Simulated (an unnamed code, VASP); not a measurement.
# InP: VASP beside the unnamed code, part 2 of 2

Wanted: the spread between two codes on one cell, functional and k mesh. The structure shown is the end of the unnamed-code relaxation below.

VASP 6.6.1 and the unnamed code.

So far. Step 3 (VASP: single point, PBEsol, pair 1): The run ends at a pressure of 1.24 GPa.

### Step 6. VASP: single point, PBEsol, pair 2

Level of this step: PBEsol; plane waves and PAW (In_d, P) (VASP).

The same cell, functional, mesh and smearing now go to VASP, with its own data sets.

The input, INCAR:

```
SYSTEM = InP
PREC = Accurate
ENCUT = 500
EDIFF = 1E-06
NELM = 120
ISMEAR = -1
SIGMA = 0.02
LREAL = .FALSE.
ALGO = Normal
GGA = PS
NBANDS = 24
LORBIT = 11
LWAVE = .FALSE.
LCHARG = .FALSE.
ISIF = 2
LASPH = .TRUE.
GGA_COMPAT = .FALSE.
EFERMI = MIDGAP
KPAR = 2
```

The input, POSCAR:

```
InP
1.0
    4.0321289800      0.0000000000      0.0000000000
    0.0000000000      4.0321289800      0.0000000000
    0.0000000000      0.0000000000      6.0694277546
In P
2 2
Direct
    0.0000000000      0.0000000000      0.0000000000
    0.5000000000      0.5000000000      0.5000000000
    0.5000000000      0.0000000000      0.7500000000
    0.0000000000      0.5000000000      0.2500000000
```

The input, KPOINTS:

```
Automatic mesh
0
Gamma
7 7 5
0 0 0
```

The projector-augmented-wave data sets are In_d and P (PBE family, release 64).

Run with:

```console
mpirun -np 2 vasp_std
```

Numbers of over 12 decimals in the logs are rounded to 6 here.

Output:

```text
[banner, memory and clock lines left out]
running    2 mpi-ranks, on    1 nodes
[...]
[... a notice as in an earlier step ...]

 LDA part: xc-table for (Slater+PW92), standard interpolation
 POSCAR, INCAR and KPOINTS ok, starting setup
[...]
entering main loop
       N       E                     dE             d eps       ncg     rms          rms(c)
DAV:   1     0.293232090335E+03    0.29323E+03   -0.16448E+04  1440   0.166E+03
DAV:   2     0.912536913244E+01   -0.28411E+03   -0.27736E+03  1464   0.402E+02
DAV:   3    -0.180355264367E+02   -0.27161E+02   -0.27006E+02  1848   0.139E+02
DAV:   4    -0.190300623853E+02   -0.99454E+00   -0.99352E+00  1712   0.286E+01
[...]
DAV:  11    -0.182546970972E+02   -0.41886E-04   -0.43606E-04  2032   0.233E-01    0.117E-01
DAV:  12    -0.182546977612E+02   -0.66407E-06   -0.45274E-05  1664   0.482E-02    0.394E-02
DAV:  13    -0.182546978176E+02   -0.56404E-07   -0.21681E-06  1528   0.106E-02
   1 F= -.18254698E+02 E0= -.18254698E+02  d E =-.291831E-08
```

From OUTCAR (step 6):

```text
  Total        1.7948952      1.7948952     -0.0284185      0.0000000      0.0000000      0.0000000
  in kB       29.1429222     29.1429222     -0.4614179      0.0000000      0.0000000      0.0000000
  external PRESSURE =      19.2748088 kB  Pullay stress =       0.0000000 kB

 POSITION                                       TOTAL-FORCE (eV/Angst)
 -----------------------------------------------------------------------------------
      0.00000      0.00000      0.00000         0.000000      0.000000      0.000000
      2.01606      2.01606      3.03471         0.000000      0.000000     -0.000000
      2.01606      0.00000      4.55207        -0.000000     -0.000000      0.000000
      0.00000      2.01606      1.51736        -0.000000     -0.000000     -0.000000
 -----------------------------------------------------------------------------------
    total drift:                                0.000000      0.000000      0.000000

  FREE ENERGIE OF THE ION-ELECTRON SYSTEM (eV)
  ---------------------------------------------------
  free  energy   TOTEN  =       -18.2546978176 eV

  energy  without entropy=      -18.2546978147  energy(sigma->0) =      -18.25469782

[... 1 part as in an earlier step ...]

[... 2 further parts left out ...]
[key lines of the parts left out:]
E-fermi :   5.7256
```

The run ends at a pressure of 1.93 GPa.

### Step 7. Comparison

The two programs side by side:

```csv
quantity,unnamed code,VASP,difference
pressure (GPa),1.97,1.93,+0.04
gap on the k mesh (eV),0.590,0.592,-0.002
```

A gap on the mesh is an upper bound, since the band edges may lie between its points.

### Step 8. The unnamed code: relaxation, PBEsol

This run makes the geometry at which the two programs are then compared. The cell compared in this pair holds 100.63 Å³, against 98.68 Å³ for the pair before.

The structure compared here is the end of the unnamed-code relaxation.

The input, input.yaml:

```yaml
crystal:
  lattice:
    - [4.11526566, 0.0, 0.0]
    - [0.0, 4.11526566, 0.0]
    - [0.0, 0.0, 5.913922906]
  atoms:
    - { symbol: In, position: [0.0, 0.0, 0.0] }
    - { symbol: In, position: [0.5, 0.5, 0.5] }
    - { symbol: P, position: [0.5, 0.0, 0.75] }
    - { symbol: P, position: [1.0, 0.5, 0.25] }
kpoints:
  mp_grid: { grid: [7, 7, 5] }
scf:
  occupations: { method: fermi_dirac, width: 0.02 }
hamiltonian:
  xc: pbesol
  pseudopotentials: { kind: paw, paw: { folder: soft_1 }, xc_functional: pbe }
basis:
  ecutwfc: 600
output:
  forces: true
  stress: true
  write_density: true
  write_potential: true
  elf: true
  volumetric_format: npy
relax:
  f_tol: 0.005
  max_steps: 70
  cell: { stress_tol: 0.02, p_target: 0, fix: [a, b, alpha, beta, gamma] }
```

Run with:

```console
dft run input.yaml --threads 8 --pin off --max-ram 18432MiB --backend cpu --events-out ev --progress --plain --runs-dir out
```

Output:

```text
[...]
Crystal: 4 atoms, lattice volume = 100.155 Å³
Basis set: ecut = 600 eV, 3347 PW (Γ), exchange–correlation on 72×72×96 points (8 copies of the dense FFT grid, shifted against one another)
Bands: 22, of which v1, the nominal top of the filled ones, is band 18 counted from 1 (17 counted from 0)
Symmetry: 16 space group operations
[...]
k-points: 30 of 245 (time reversal used)
[...]
--- Relaxed structure (3 steps of the walk, 3 accepted, 1 SCFs on fresh bases) ---
[...]
cell:  # Å, volume = 100.6313 Å³
    - [4.11526566, 0.0, 0]
    - [0.0, 4.11526566, 0]
    - [0, 0, 5.942067]
  atoms:
    - { symbol: In, position: [0, 0, 0] }
    - { symbol: In, position: [0.500000, 0.500000, 0.500000] }
    - { symbol: P, position: [0.500000, 0, 0.75] }
    - { symbol: P, position: [1.000000, 0.500000, 0.250000] }
[key lines of the parts left out:]
SCF converged after 6 iterations
Free energy (F): -12531.848515 eV
Fermi energy:    7.262814 eV
P = ⅓ Tr σ = 0.6310 GPa (6.310 kbar)
```

Together with a second run for the bands (not shown), it took 11 s on 8 threads of Arm Neoverse V1, shared host.

### Step 9. VASP: single point, PBEsol, pair 3

The same cell, functional, mesh and smearing now go to VASP, with its own data sets.

INCAR is that of step 6.

The input, POSCAR:

```
InP
1.0
    4.1152656600      0.0000000000      0.0000000000
    0.0000000000      4.1152656600      0.0000000000
    0.0000000000      0.0000000000      5.9420668824
In P
2 2
Direct
    0.0000000000      0.0000000000      0.0000000000
    0.5000000000      0.5000000000      0.5000000000
    0.5000000000      0.0000000000      0.7500000000
    0.0000000000      0.5000000000      0.2500000000
```

KPOINTS is that of step 6.

Run with:

```console
mpirun -np 2 vasp_std
```

Output:

```text
[... set-up lines as in an earlier step ...]
 entering main loop
       N       E                     dE             d eps       ncg     rms          rms(c)
DAV:   1     0.290382516040E+03    0.29038E+03   -0.16457E+04  1440   0.165E+03
DAV:   2     0.838336491755E+01   -0.28200E+03   -0.27524E+03  1496   0.397E+02
DAV:   3    -0.180958377063E+02   -0.26479E+02   -0.26319E+02  1872   0.137E+02
DAV:   4    -0.190558973665E+02   -0.96006E+00   -0.95914E+00  1720   0.283E+01
[...]
DAV:  11    -0.183039783659E+02   -0.50490E-04   -0.36197E-04  2080   0.181E-01    0.104E-01
DAV:  12    -0.183039806100E+02   -0.22440E-05   -0.30656E-05  1680   0.361E-02    0.370E-02
DAV:  13    -0.183039806182E+02   -0.82509E-08   -0.15080E-06  1408   0.785E-03
   1 F= -.18303981E+02 E0= -.18303981E+02  d E =-.373041E-08
```

From OUTCAR (step 9):

```text
  Total        0.5714629      0.5714629     -0.0241993      0.0000000      0.0000000      0.0000000
  in kB        9.0984063      9.0984063     -0.3852835      0.0000000      0.0000000      0.0000000
  external PRESSURE =       5.9371764 kB  Pullay stress =       0.0000000 kB

 POSITION                                       TOTAL-FORCE (eV/Angst)
 -----------------------------------------------------------------------------------
      0.00000      0.00000      0.00000         0.000000     -0.000000      0.000000
      2.05763      2.05763      2.97103        -0.000000      0.000000     -0.000000
      2.05763      0.00000      4.45655         0.000000     -0.000000      0.000000
      0.00000      2.05763      1.48552         0.000000     -0.000000      0.000000
 -----------------------------------------------------------------------------------
    total drift:                                0.000000      0.000000      0.000000

  FREE ENERGIE OF THE ION-ELECTRON SYSTEM (eV)
  ---------------------------------------------------
  free  energy   TOTEN  =       -18.3039806182 eV

  energy  without entropy=      -18.3039806145  energy(sigma->0) =      -18.30398062

[... 1 part as in an earlier step ...]

[... 2 further parts left out ...]
[key lines of the parts left out:]
E-fermi :   5.4274
```

The run ends at a pressure of 0.59 GPa.

### Step 10. Differences

Compared:

| quantity | unnamed code | VASP | difference |
| --- | --- | --- | --- |
| pressure (GPa) | 0.63 | 0.59 | +0.04 |
| gap on the k mesh (eV) | 0.579 | 0.581 | -0.002 |

A gap on the mesh is an upper bound, since the band edges may lie between its points.

### Step 11. What came out

```yaml
difference_in_gap_on_the_k_mesh_single_point_pbesol_pair_1: -0.0017 eV
difference_in_gap_on_the_k_mesh_single_point_pbesol_pair_2: -0.0020 eV
difference_in_gap_on_the_k_mesh_single_point_pbesol_pair_3: -0.0015 eV
```

What this shows: The difference in gap on the k mesh is -0.0020 eV (single point, PBEsol, pair 2), within the 0.08 eV picked in this series as the mark of a large difference. 3 further pairs of this series are not shown here. Such differences can come from data sets, numerical settings and the points named under the comparisons, not from the functional's error against experiment.

[Lines on the potential files, build, host, timing and source positions are cut from VASP's logs without a mark.]

[Logs are printed without paths, hosts, clocks, repeated set-up lines and the standing remarks that a program may print on its own settings, such as how far it seeks lower states.]

[Hosts, paths, dates, database ids (printed as entryN), source tags and the programs' standing remarks are cut or masked in the printed files.]

[VASP runs that did not converge can be left out without a line of their own.]
